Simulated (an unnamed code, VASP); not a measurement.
# TiO2 (CdI2 type (invented)): VASP beside the unnamed code, part 2 of 2

Aim: how closely do two programs agree when they are given the same cell, functional and k mesh? The cell is generated by rule, not measured, and may not be a known phase. The cell is taken from a series of runs on this material, whose earlier steps may have relaxed, scaled, displaced or heated it; both programs get it as it stands.

VASP 6.6.1 and the unnamed code.

So far: Set-up; VASP: zone-centre phonons, PBE.

## 2. VASP: zone-centre phonons, PBE (continued)

Level of this step: PBE, no spin polarisation; plane waves and PAW (Ti_sv, O); invented cell (VASP).

Numbers of over 12 decimals in the logs are rounded to 6 here.

OUTCAR, selected parts (step 2):

```text
ion  position               nearest neighbor table
   1  0.000  0.000  0.000-   2 1.98   3 1.98   2 1.98   3 1.98   3 1.98   2 1.98
   2  0.333  0.667  0.175-   1 1.98   1 1.98   1 1.98
   3  0.667  0.333  0.825-   1 1.98   1 1.98   1 1.98

  LATTYP: Found a hexagonal cell.
 ALAT       =     2.9907468134
 C/A-ratio  =     1.8379149049

 Subroutine GETGRP returns: Found 12 space group operations
 (whereof 12 operations were pure point group operations)

The static configuration has the point symmetry D_3d.

 Found     43 irreducible k-points:

   k-points           NKPTS =     43   k-points in BZ     NKDIM =     43   number of bands    NBANDS=     18

   dimension x,y,z NGX =    24 NGY =   24 NGZ =   48
   dimension x,y,z NGXF=    48 NGYF=   48 NGZF=   96

   ENCUT  =  600.0 eV  44.10 Ry    6.64 a.u.   5.97  5.97 10.98*2*pi/ulx,y,z

   NELECT =      24.0000    total number of electrons

 k-points in reciprocal lattice and weights: Automatic mesh
   0.00000000  0.00000000  0.00000000       0.003
   0.11111111  0.00000000  0.00000000       0.019
   0.22222222  0.00000000  0.00000000       0.019
   0.33333333  0.00000000  0.00000000       0.019
   0.44444444  0.00000000  0.00000000       0.019
   0.11111111  0.11111111  0.00000000       0.019
   0.22222222  0.11111111  0.00000000       0.037
   0.33333333  0.11111111  0.00000000       0.037
   0.44444444  0.11111111  0.00000000       0.019
[...]
0.33333333  0.22222222  0.50000000       0.037
   0.33333333  0.33333333  0.50000000       0.006

 average (electrostatic) potential at core
       1 -79.6178       2 -72.7088       3 -72.7088

  Total        0.1044894      0.1044894      0.0345913      0.0000000      0.0000000     -0.0000000
  in kB        3.9317669      3.9317669      1.3016132      0.0000000      0.0000000     -0.0000000
  external PRESSURE =       3.0550490 kB  Pullay stress =       0.0000000 kB

  energy-cutoff  :      600.00
  volume of cell :       42.58
      direct lattice vectors                 reciprocal lattice vectors
     2.990746813  0.000000000  0.000000000     0.334364646  0.193045518  0.000000000
    -1.495373407  2.590062716  0.000000000    -0.000000000  0.386091037  0.000000000
     0.000000000  0.000000000  5.496738145     0.000000000  0.000000000  0.181926076

 POSITION                                       TOTAL-FORCE (eV/Angst)
 -----------------------------------------------------------------------------------
      0.00000      0.00000      0.00000        -0.000000      0.000000      0.000000
     -0.00000      1.72671      0.96443         0.000000      0.000000      0.053680
      1.49537      0.86335      4.53231        -0.000000     -0.000000     -0.053680
 -----------------------------------------------------------------------------------
    total drift:                                0.000000     -0.000000     -0.000000

 MACROSCOPIC STATIC DIELECTRIC TENSOR (including local field effects in DFT)
 ------------------------------------------------------
           6.234480     0.000000     0.000000
           0.000000     6.234480     0.000000
           0.000000     0.000000     2.215732
 ------------------------------------------------------

 PIEZOELECTRIC TENSOR (including local field effects)  for field in x, y, z        (C/m^2)
          XX          YY          ZZ          XY          YZ          ZX
  --------------------------------------------------------------------------------
  x     0.00000     0.00000     0.00000     0.00000     0.00000     0.00000
  y     0.00000     0.00000     0.00000     0.00000     0.00000     0.00000
  z     0.00000     0.00000     0.00000     0.00000     0.00000     0.00000

 BORN EFFECTIVE CHARGES (including local field effects) (in |e|, cummulative output)
 ---------------------------------------------------------------------------------
 ion    1
    1     7.06818     0.00000     0.00000
    2     0.00000     7.06818    -0.00000
    3    -0.00000    -0.00000     1.51517
 ion    2
    1    -3.53409    -0.00000     0.00000
    2    -0.00000    -3.53409     0.00000
    3     0.00000     0.00000    -0.75758
 ion    3
    1    -3.53409    -0.00000     0.00000
    2    -0.00000    -3.53409     0.00000
    3    -0.00000     0.00000    -0.75758

 Eigenvectors and eigenvalues of the dynamical matrix
 ----------------------------------------------------

   1 f  =   17.297861 THz   108.685667 2PiTHz  576.994542 cm-1    71.538174 meV
             X         Y         Z           dx          dy          dz
      0.000000  0.000000  0.000000    -0.000000   -0.000000    0.000000
     -0.000000  1.726708  0.964426    -0.000000   -0.000000   -0.707107
      1.495373  0.863354  4.532312     0.000000    0.000000    0.707107

   2 f  =   16.958289 THz   106.552071 2PiTHz  565.667623 cm-1    70.133815 meV
             X         Y         Z           dx          dy          dz
      0.000000  0.000000  0.000000    -0.000000   -0.000000    0.633104
     -0.000000  1.726708  0.964426    -0.000000   -0.000000   -0.547348
      1.495373  0.863354  4.532312     0.000000    0.000000   -0.547348

   3 f  =   14.523758 THz    91.255463 2PiTHz  484.460422 cm-1    60.065410 meV
             X         Y         Z           dx          dy          dz
      0.000000  0.000000  0.000000     0.000000    0.000000    0.000000
     -0.000000  1.726708  0.964426     0.626993    0.326925   -0.000000
      1.495373  0.863354  4.532312    -0.626993   -0.326925    0.000000

   4 f  =   14.523758 THz    91.255463 2PiTHz  484.460422 cm-1    60.065410 meV
             X         Y         Z           dx          dy          dz
      0.000000  0.000000  0.000000     0.000000    0.000000    0.000000
     -0.000000  1.726708  0.964426     0.326925   -0.626993    0.000000
      1.495373  0.863354  4.532312    -0.326925    0.626993   -0.000000

   5 f  =    3.942182 THz    24.769460 2PiTHz  131.497035 cm-1    16.303547 meV
             X         Y         Z           dx          dy          dz
      0.000000  0.000000  0.000000    -0.565474   -0.294843    0.000000
     -0.000000  1.726708  0.964426     0.482952    0.251815    0.000000
      1.495373  0.863354  4.532312     0.482952    0.251815    0.000000

   6 f  =    3.942182 THz    24.769460 2PiTHz  131.497035 cm-1    16.303547 meV
             X         Y         Z           dx          dy          dz
      0.000000  0.000000  0.000000    -0.294843    0.565474   -0.000000
     -0.000000  1.726708  0.964426     0.251815   -0.482952   -0.000000
      1.495373  0.863354  4.532312     0.251815   -0.482952   -0.000000

   7 f/i=    0.003813 THz     0.023955 2PiTHz    0.127172 cm-1     0.015767 meV
             X         Y         Z           dx          dy          dz
      0.000000  0.000000  0.000000     0.000000    0.000000    0.774066
     -0.000000  1.726708  0.964426     0.000000    0.000000    0.447672
      1.495373  0.863354  4.532312     0.000000    0.000000    0.447672

   8 f/i=    0.024475 THz     0.153779 2PiTHz    0.816388 cm-1     0.101219 meV
             X         Y         Z           dx          dy          dz
      0.000000  0.000000  0.000000    -0.158284    0.753826   -0.000000
     -0.000000  1.726708  0.964426    -0.092665    0.441316   -0.000000
      1.495373  0.863354  4.532312    -0.092665    0.441316   -0.000000

   9 f/i=    0.024475 THz     0.153779 2PiTHz    0.816388 cm-1     0.101219 meV
             X         Y         Z           dx          dy          dz
      0.000000  0.000000  0.000000    -0.753826   -0.158284    0.000000
     -0.000000  1.726708  0.964426    -0.441316   -0.092665    0.000000
      1.495373  0.863354  4.532312    -0.441316   -0.092665    0.000000

 MACROSCOPIC STATIC DIELECTRIC TENSOR IONIC CONTRIBUTION
 ------------------------------------------------------
         172.908295     0.000000    -0.000000
           0.000000   172.908295     0.000000
          -0.000000     0.000000     0.432173
 ------------------------------------------------------

 ELASTIC MODULI CONTR FROM IONIC RELAXATION (kBar)
 Direction    XX          YY          ZZ          XY          YZ          ZX
 --------------------------------------------------------------------------------
 XX        -583.6030   -565.9882   -880.6035     -0.0000     85.8110     -0.0000
 YY        -565.9882   -583.6030   -880.6035     -0.0000    -85.8110      0.0000
 ZZ        -880.6035   -880.6035  -1349.1101     -0.0000     -0.0000     -0.0000
 XY          -0.0000     -0.0000     -0.0000     -8.8074      0.0000     97.2389
 YZ          85.8110    -85.8110     -0.0000      0.0000   -836.0639     -0.0000
 ZX          -0.0000      0.0000     -0.0000     97.2389     -0.0000  -1073.5768
 --------------------------------------------------------------------------------

 PIEZOELECTRIC TENSOR IONIC CONTR  for field in x, y, z        (C/m^2)
          XX          YY          ZZ          XY          YZ          ZX
  --------------------------------------------------------------------------------
  x    -0.00000    -0.00000    -0.00000    -0.00000    -0.00000     0.00000
  y     0.00000     0.00000     0.00000    -0.00000    -0.00000     0.00000
  z     0.00000     0.00000     0.00000    -0.00000    -0.00000     0.00000
```

This run has no spin polarisation, so a moment on Ti, if there is one, isn't seen.

## 3. The unnamed code: zone-centre phonons, PBE

The unnamed code runs on its PAW soft_1 files.

The same cell, functional and mesh now go to the unnamed code, which takes its cutoff from its data sets.

input.yaml reads:

```yaml
crystal:
  lattice:
    - [2.9907468134, 3.0e-10, 0.0]
    - [-1.4953734069, 2.5900627165, 0.0]
    - [0.0, 0.0, 5.496738145]
  atoms:
    - { symbol: Ti, position: [0.0, 0.0, 0.0] }
    - { symbol: O, position: [0.3333333333, 0.6666666667, 0.1754543007] }
    - { symbol: O, position: [0.6666666667, 0.3333333333, 0.8245456993] }
kpoints:
  mp_grid: { grid: [9, 9, 4] }
hamiltonian:
  xc: pbe
  pseudopotentials: { kind: paw, paw: { folder: soft_1 } }
scf:
  occupations: { method: fixed }
output:
  eigenvalues: true
phonons:
  method: dfpt
  dielectric: true
  rigid_motions: translations
```

Launch:

```console
dft run input.yaml --threads 4 --pin off --max-ram 9216MiB --backend cpu --events-out ev --progress --plain --runs-dir out
```

The log of the run:

```text
Engine: dft, x86_64-unknown-linux-gnu
Pseudopotentials: kind: paw
Pseudopotential: Ti, paw, valence charge 12, recommended cutoff 420 eV (normal), soft_1/Ti.paw
Pseudopotential: O, paw, valence charge 6, recommended cutoff 420 eV (normal), soft_1/O.paw
Functional definition: PBE
  parameter kappa = 0.804
  parameter beta = 0.066725
  exchange = pbe_x(kappa = kappa, mu = beta*pi^2/3)
  correlation = pbe_c(beta = beta)
Crystal: 3 atoms, lattice volume = 42.579 Å³
Basis set: ecut = 420 eV, 823 PW (Γ), exchange–correlation on 40×40×80 points (8 copies of the dense FFT grid, shifted against one another)
Bands: 16, of which v1, the nominal top of the filled ones, is band 12 counted from 1 (11 counted from 0)
Symmetry: 12 space group operations
k-points: 95 of 324 (irreducible under 2 space group operations, time reversal used)
Non-local potential: Ti, projectors of the file, l = 0: 3, l = 1: 2, l = 2: 3, l = 3: 1
Non-local potential: O, projectors of the file, l = 0: 2, l = 1: 2, l = 2: 1
PAW form: soft (Blöchl's): semilocal exchange-correlation on the pseudo side does not see the compensation charge
PAW one-centre angular grid: Ti, 590 points (default); XC on 64 Gauss nodes
PAW one-centre angular grid: O, 110 points (default); XC on 64 Gauss nodes
Initial density: superposition of atomic densities (chi_scale 0.1, normalization cell, long waves kept (reshape's long-wave potential 0.13 eV rms))
Initial wavefunctions: pseudopotential atomic-orbital guess
Functional: x = pbe(κ = 0.804, μ = 0.219515), c = pbe(β = 0.066725)
SCF iter   1: F=—  HF=-3638.844729 eV  |F-HF|=—  |Δ(HF+E_count)|=         —  Δρ=4.97e-2  dr2=1.89e0  ethr=3.10e-3  ⟨swp⟩=4.5  Hψ=6489  notcnv=0  defer=134
preconditioner: auto → none  [insulator: Δε(μ)=2.320 eV  Ē_g=9.748 eV  n_scr=10 (ndim 8)  ℏωp=22.8 eV  f_vac=0.204  ε∞_Penn≈6.5]
SCF iter   2: F=—  HF=-3638.328770 eV  |F-HF|=—  |Δ(HF+E_count)|=   5.16e-1  Δρ=2.88e-2  dr2=3.65e-1  ethr=3.10e-3  ⟨swp⟩=2.3  Hψ=3232  notcnv=0  defer=117
SCF iter   3: F=—  HF=-3638.435764 eV  |F-HF|=—  |Δ(HF+E_count)|=   1.07e-1  Δρ=4.39e-2  dr2=7.62e-1  ethr=1.52e-3  ⟨swp⟩=2.6  Hψ=2820  notcnv=0  defer=99
SCF iter   4: F=—  HF=-3638.322433 eV  |F-HF|=—  |Δ(HF+E_count)|=   1.13e-1  Δρ=1.02e-2  dr2=3.54e-2  ethr=1.52e-3  ⟨swp⟩=2.5  Hψ=2842  notcnv=0  defer=106
SCF iter   5: F=—  HF=-3638.329299 eV  |F-HF|=—  |Δ(HF+E_count)|=   6.87e-3  Δρ=9.35e-4  dr2=1.96e-4  ethr=1.47e-4  ⟨swp⟩=2.0  Hψ=2246  notcnv=0  defer=133
SCF iter   6: F=—  HF=-3638.329482 eV  |F-HF|=—  |Δ(HF+E_count)|=   1.83e-4  Δρ=5.42e-4  dr2=1.26e-4  ethr=8.16e-7  ⟨swp⟩=2.0  Hψ=2855  notcnv=0  defer=185
SCF iter   7: F=—  HF=-3638.329459 eV  |F-HF|=—  |Δ(HF+E_count)|=   2.23e-5  Δρ=8.27e-5  dr2=2.38e-6  ethr=5.23e-7  ⟨swp⟩=2.7  Hψ=2666  notcnv=0  defer=185
SCF iter   8: F=—  HF=-3638.329464 eV  |F-HF|=—  |Δ(HF+E_count)|=   4.17e-6  Δρ=1.12e-5  dr2=1.51e-8  ethr=9.91e-9  ⟨swp⟩=2.2  Hψ=2298  notcnv=0  defer=21
SCF iter   9: F=—  HF=-3638.329464 eV  |F-HF|=—  |Δ(HF+E_count)|=   2.07e-8  Δρ=2.29e-6  dr2=1.65e-9  ethr=6.29e-11  ⟨swp⟩=2.4  Hψ=2813  notcnv=0  defer=21
SCF iter  10: F=-3638.329464 eV  HF=-3638.329464 eV  |F-HF|=3.87e-11  |Δ(HF+E_count)|=  1.84e-10  Δρ=3.13e-7  dr2=4.64e-11  ethr=1.00e-12  ⟨swp⟩=8.4  Hψ=10028  notcnv=0
SCF 1 converged in 10 iterations: F = -3638.329464 eV  dr2 = 4.64e-11
  greatest PAW one-centre occupation: 0.999 electrons in one spin orbital (limit 2), on the Ti atom at site 0 (counted from 0), in its partial waves of l = 0
NSCF: frozen V_eff on 4 k-points
DFPT response loops at Γ: preconditioner auto → none (the input reference at scf.mixing.eps_inf says where Resta's filter doesn't serve); β = 0.50; Broyden in place of MSR1
── the response to a field inside a basis, on 10×10×4 k-points: an SCF that follows is theirs, and a resumed run solves both again ──
Bands: 13, of which v1, the nominal top of the filled ones, is band 12 counted from 1 (11 counted from 0)
k-points: 110 of 400 (irreducible under 4 space group operations)
Initial density: handed on by an earlier stage of this run
Initial wavefunctions: pseudopotential atomic-orbital guess (no wavefunctions were taken with the density)
Eigensolver: Dense (110 Hₖ)
SCF iter   1: F=—  HF=-3638.330949 eV  |F-HF|=—  |Δ(HF+E_count)|=         —  Δρ=4.02e-4  dr2=1.05e-5  ethr=1.00e-1
preconditioner: auto → none  [insulator: Δε(μ)=2.699 eV  Ē_g=8.819 eV  n_scr=10 (ndim 8)  ℏωp=22.8 eV  f_vac=0.270  ε∞_Penn≈7.7]
SCF iter   2: F=—  HF=-3638.330957 eV  |F-HF|=—  |Δ(HF+E_count)|=   7.85e-6  Δρ=2.00e-4  dr2=7.03e-6  ethr=4.38e-8
SCF iter   3: F=—  HF=-3638.330963 eV  |F-HF|=—  |Δ(HF+E_count)|=   6.00e-6  Δρ=2.23e-4  dr2=2.07e-5  ethr=2.93e-8  recentre
SCF iter   4: F=—  HF=-3638.330959 eV  |F-HF|=—  |Δ(HF+E_count)|=   3.16e-6  Δρ=2.28e-5  dr2=1.11e-7  ethr=2.93e-8
SCF iter   5: F=-3638.330959 eV  HF=-3638.330959 eV  |F-HF|=2.64e-9  |Δ(HF+E_count)|=   2.96e-8  Δρ=5.64e-6  dr2=4.40e-9  ethr=4.62e-10
SCF 1 converged in 5 iterations: F = -3638.330959 eV  dr2 = 4.40e-9
DFPT response loops at Γ: mixed as the last ones told, above
SCF converged after 10 iterations
Free energy (F): -3638.329464 eV
Harris-Foulkes:  -3638.329464 eV  (|F-HF|=3.87e-11)
Internal energy: -3638.329464 eV  (E = F + TS)
E sigma→0 (E₀):  -3638.329464 eV
Fermi energy:    3.969681 eV
--- Per-component energies (eV) ---
  E_band       = -304.440568
  E_kinetic    = 614.861584
  E_local      = -2787.637004  (includes V_loc(G=0)·N_el)
  E_nonlocal   = 161.419771
  E_hartree    = 1145.849524
  E_xc         = -260.033265
  E_vxc        = -329.031553  (∫ρ·V_xc dr)
  E_paw        = -1364.558874  (= ΣΔE_a)
  E_vpaw       = -255.753797  (= ΣTr[D̂ρ^β])
  E_aug_tail   = 0.001509  (compensation charges beyond the density's cutoff)
  E_ewald      = -1148.232709
  E_smearing   = -0.000000  (= −TS)
  E_closure    = 0.000000  (closes the sum)
  Σ components = -3638.329464   (vs F -3638.329464, Δ=0.00e0)
--- Band table (eV; the first three rows and the last of 95) ---
  k-point 0: bands = [... 8 lower, 0.3199, 3.5335, 3.7667, 3.7667, 6.6498, 6.6498, 8.3344, 10.8244]
  k-point 1: bands = [... 8 lower, 0.3210, 3.3106, 3.7641, 3.7641, 6.6489, 6.6489, 8.3552, 10.8292]
  k-point 2: bands = [... 8 lower, 0.4310, 3.0802, 3.7613, 3.7613, 6.6479, 6.6479, 8.3718, 10.8339]
  k-point 94: bands = [... 8 lower, 1.4125, 2.1442, 2.2708, 3.6336, 7.2902, 7.7279, 7.7282, 10.1170]
--- Phonons (Γ-DFPT): 4 representative perturbations + reference, on 95 of 324 k-points (Σ response iterations 14) ---
  k mesh reduced under 2 symmetry operations, with k and −k counted as one. Each operation leaves every solved perturbation unchanged. A smaller set is not considered because the run solves the response to a homogeneous field
  ASR residual: 2.091e-4 → 0.000e0 eV/Å²; symmetrization residual: 2.814e-6 eV/Å²
  ASR residual per site (eV/Å²): 1.69e-4 2.09e-4 2.09e-4
  Γ frequencies (cm⁻¹): 0.00 0.00 0.00 107.65 107.65 480.14 480.14 562.01 577.02
  ε∞ (high-frequency dielectric tensor):
        6.184811     0.000000     0.000000
        0.000000     6.184811     0.000000
        0.000000     0.000000     2.215453
  ε⁰ (static dielectric tensor: ions relaxed, cell fixed):
      264.005407     0.000000     0.000000
        0.000000   264.005407     0.000000
        0.000000     0.000000     2.667983
  ε⁰ − ε∞ (ionic part):
      257.820596     0.000000     0.000000
        0.000000   257.820596     0.000000
        0.000000     0.000000     0.452530
  softest optical mode at Γ: 107.65 cm⁻¹; the repairs (sum rule, projections) moved no ω² at Γ by more than (2.00 cm⁻¹)²
  Born effective charges Z* (e; rows j = field, columns β = displacement):
    site 0:
         7.04140    0.00000    0.00000
         0.00000    7.04140    0.00000
         0.00000    0.00000    1.54011
    site 1:
        -3.52070   -0.00000   -0.00000
        -0.00000   -3.52070   -0.00000
        -0.00000   -0.00000   -0.77006
    site 2:
        -3.52070   -0.00000   -0.00000
        -0.00000   -3.52070   -0.00000
        -0.00000   -0.00000   -0.77006
  Z* charge neutrality: 1.552e-3 e pre-enforcement
  solved inside a basis spanned on kpoints, on 10×10×4 k-points, its susceptibility summed on 14×14×6: ε∞ is read to err by 1.8e-2, Z* by 2.5e-2 e (field_mesh: kpoints solves on kpoints); Z* is corrected for what the basis lacks
  optical modes at Γ without the LO–TO term, one row a degenerate level:
      ω (cm⁻¹)  modes    IR ((D/Å)²/amu)
        107.65      2           119.2911
        480.14      2             0.0000
        562.01      1             2.8534
        577.02      1             0.0000
  optical modes at Γ + LO–TO along q̂ = [1.0000, 0.0000, 0.0000]:
      ω (cm⁻¹)  modes    IR ((D/Å)²/amu)
        107.65      1            59.6455
        480.14      2             0.0000
[...]
optical modes at Γ + LO–TO along q̂ = [0.0000, 1.0000, 0.0000]:
      ω (cm⁻¹)  modes    IR ((D/Å)²/amu)
[...]
480.14      2             0.0000
        562.01      1             2.8534
        577.02      1             0.0000
        703.32      1            59.6455
  optical modes at Γ + LO–TO along q̂ = [0.0000, 0.0000, 1.0000]:
      ω (cm⁻¹)  modes    IR ((D/Å)²/amu)
        107.65      2           119.2911
        480.14      2             0.0000
        577.02      1             0.0000
        616.74      1             2.8534
```

The job ended after 16 s (4 threads of Intel Xeon Platinum 8488C (Sapphire Rapids), shared host; peak memory 0.8 GiB).

In the SCF lines HF is the Harris–Foulkes energy and dr2 the Hartree energy of the density residual, in eV; the loop may stop once dr2 is under the threshold and the program's other checks hold. Hψ counts applications of the Hamiltonian.

## 4. Differences

Known differences besides the potentials themselves: fixed occupations in the unnamed code, narrow Gaussian smearing in VASP; VASP's response is taken on the typed mesh, the unnamed code refines its own for the field response alone; the cutoff is 420 eV in the unnamed code and 600 eV in VASP. Total energies have different zeros and are not compared.

Compared:

```csv
quantity,unnamed code,VASP,difference
ε∞ xx,6.18,6.23,-0.80 %
ε∞ yy,6.18,6.23,-0.80 %
ε∞ zz,2.22,2.22,-0.01 %
Born charge of Ti1 (mean of the diagonal) (e),5.21,5.22,-0.01
Born charge of O2 (mean of the diagonal) (e),-2.60,-2.61,0.00
optical mode 1 to 2 (cm⁻¹),107.7,131.5,-18.14 %
optical mode 3 to 4 (cm⁻¹),480.1,484.5,-0.89 %
optical mode 5 (cm⁻¹),562.0,565.7,-0.65 %
optical mode 6 (cm⁻¹),577.0,577.0,+0.00 %
```

Modes are paired by rising frequency, not by their patterns, so a pair may set unlike modes beside each other; they are those without the splitting of longitudinal modes.

## 5. Summary of results

| Quantity | Value |
| --- | --- |
| r.m.s. difference of the optical zone-centre modes, each program's sorted by frequency (zone-centre phonons, PBE) | 14 cm⁻¹ |
| difference in optical mode 1 to 2 (zone-centre phonons, PBE) | -18.1 % |

In words: The r.m.s. difference of the optical zone-centre modes, each program's sorted by frequency is 14 cm⁻¹ (zone-centre phonons, PBE). Among the rows given in per cent, the largest difference of the zone-centre phonons, PBE pair is in optical mode 1 to 2, -18.1 %. What causes the difference of the zone-centre phonons, PBE pair stays open here. How closely two codes agree says nothing of how well the functional describes the real material.

[Lines on the potential files, build, host, timing and source positions are cut from VASP's logs without a mark.]

[Logs are printed without paths, hosts, clocks, repeated set-up lines and the standing remarks that a program may print on its own settings, such as how far it seeks lower states.]

[Hosts, paths, dates, database ids (printed as entryN), source tags and the programs' standing remarks are cut or masked in the printed files.]

[VASP runs that did not converge can be left out without a line of their own.]
